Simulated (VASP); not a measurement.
The cell holds one Sr (fcc) (111) slab, with vacuum along c, ions free to move until forces fall under 0.03 eV/Å, no reconstruction beyond this cell, dipole correction on.

Here is the system:

```xyz
3
Lattice="4.2563 0.0000 0.0000 -2.1282 3.6861 0.0000 0.0000 0.0000 25.2763" Properties=species:S:1:pos:R:3 pbc="T T T"
Sr     0.0000     2.4574     9.2133
Sr     0.0000     0.0000    12.6382
Sr     2.1282     1.2287    16.0630
```

Level of theory: PBE GGA, VASP's PBE PAW potentials (set 64) (plane waves; VASP). Settings: 400 eV cut-off, 8×8×1 Γ-centred mesh, first-order Methfessel-Paxton smearing of 0.10 eV, potentials Sr_sv.

Slab and bulk use different k-meshes, so the surface energy is good to a few per cent at best.

Q: Predict its surface energy, work function, band gap (on the k-mesh).

A: 
| Item | Value |
|---|---|
| surface energy | 0.34 J/m² |
| work function | 2.60 eV |
| band gap (on the k-mesh) | none (metal, semimetal or under 0.01 eV) |

The cell is a thin slab with vacuum, built from Sr (fcc): (111) face.
